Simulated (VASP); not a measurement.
Method: rev-vdW-DF2, VASP's PBE PAW potentials (set 64) (plane waves; VASP).

Input for VASP

POSCAR:
```
ZrC
1
    0.0000000000     2.3482999698     2.3482999698
    2.3482999698     0.0000000000     2.3482999698
    2.3482999698     2.3482999698    -0.0000000000
Zr C
1 1
Direct
  0.0000000000   0.0000000000   0.0000000000
  0.5000000000   0.5000000000   0.5000000000
```

### KPOINTS
```
k-points along high-symmetry lines
15
Line-mode
Reciprocal
  0.000000   0.000000   0.000000 ! GAMMA
  0.500000   0.000000   0.500000 ! X

  0.500000   0.000000   0.500000 ! X
  0.625000   0.250000   0.625000 ! U

  0.375000   0.375000   0.750000 ! K
  0.000000   0.000000   0.000000 ! GAMMA

  0.000000   0.000000   0.000000 ! GAMMA
  0.500000   0.500000   0.500000 ! L

  0.500000   0.500000   0.500000 ! L
  0.500000   0.250000   0.750000 ! W

  0.500000   0.250000   0.750000 ! W
  0.500000   0.000000   0.500000 ! X
```

### INCAR
```
AGGAC=0.0
ALGO=Normal
EDIFF=1E-7
ENCUT=520
GGA=MK
ICHARG=11
ISMEAR=0
LASPH=.True.
LCHARG=.False.
LMAXMIX=4
LORBIT=11
LREAL=.False.
LUSE_VDW=.True.
LWAVE=.False.
NELM=100
PARAM1=0.1234568
PARAM2=0.7114
PREC=Accurate
SIGMA=0.05
SYSTEM=ZrC
ZAB_VDW=-1.8867
```

POTCAR, in this order: Zr_sv C (PBE.64 set). Program: vasp_std. Read from the step before: CHGCAR.

The run wrote:

OSZICAR:
```
       N       E                     dE             d eps       ncg     rms          rms(c)
DAV:   1     0.113853662642E+03    0.11385E+03   -0.91335E+03  2168   0.135E+03
DAV:   2    -0.833647992611E+01   -0.12219E+03   -0.11645E+03  2552   0.335E+02
DAV:   3    -0.134636988581E+02   -0.51272E+01   -0.49794E+01  3396   0.593E+01
DAV:   4    -0.136131951235E+02   -0.14950E+00   -0.14918E+00  2636   0.929E+00
DAV:   5    -0.136173031344E+02   -0.41080E-02   -0.41075E-02  3216   0.128E+00
DAV:   6    -0.136173667040E+02   -0.63570E-04   -0.63569E-04  2700   0.137E-01
DAV:   7    -0.136173675878E+02   -0.88375E-06   -0.88292E-06  3104   0.137E-02
DAV:   8    -0.136173675952E+02   -0.74322E-08   -0.79574E-08  1816   0.141E-03
   1 F= -.13617368E+02 E0= -.13616377E+02  d E =-.198039E-02
```

### OUTCAR
```
 val. band max:        9.8481839758   @ k =   0.0714   0.0714   0.0714

 cond. band min:       9.8666062755   @ k =   0.0714   0.0000   0.0714



 k-point     1 :       0.0000    0.0000    0.0000
  band No.  band energies     occupation
      1     -38.5197      2.00000
      2     -16.2453      2.00000
      3     -16.2453      2.00000
      4     -16.2453      2.00000
      5      -1.6931      2.00000
      6      10.4999      0.00000
      7      10.4999      0.00000
      8      10.4999      0.00000
      9      10.6462      0.00000
     10      10.6462      0.00000
     11      10.6462      0.00000
     12      12.3890      0.00000

 k-point     2 :       0.0357    0.0000    0.0357
  band No.  band energies     occupation
      1     -38.5180      2.00000
      2     -16.2563      2.00000
      3     -16.2490      2.00000
      4     -16.2490      2.00000
      5      -1.6541      2.00000
      6      10.0770      0.00000
      7      10.1844      0.00000
      8      10.1844      0.00000
      9      10.5907      0.00000
     10      11.0186      0.00000
     11      11.0186      0.00000
     12      12.4061      0.00000

 k-point     3 :       0.0714    0.0000    0.0714
  band No.  band energies     occupation
      1     -38.5130      2.00000
      2     -16.2883      2.00000
      3     -16.2596      2.00000
      4     -16.2596      2.00000
      5      -1.5405      2.00000
      6       9.2864      2.00000
      7       9.8666      0.90041
      8       9.8666      0.90040
      9      10.4329      0.00000
     10      11.5047      0.00000
     11      11.5047      0.00000
     12      12.4569      0.00000

 k-point     4 :       0.1071    0.0000    0.1071
  band No.  band energies     occupation
      1     -38.5050      2.00000
      2     -16.3390      2.00000
      3     -16.2768      2.00000
      4     -16.2768      2.00000
      5      -1.3626      2.00000
      6       8.4687      2.00000
      7       9.6101      2.00000
...
```

The density is held fixed in this step, so its total energy and stress have no physical meaning. ZrC is a metal here: bands cross the Fermi level, and the printed band maximum and minimum don't bound a gap. The occupations come from the k-points of the path alone, not from a regular mesh.

The compound is ZrC in the rock salt structure. It was relaxed first.
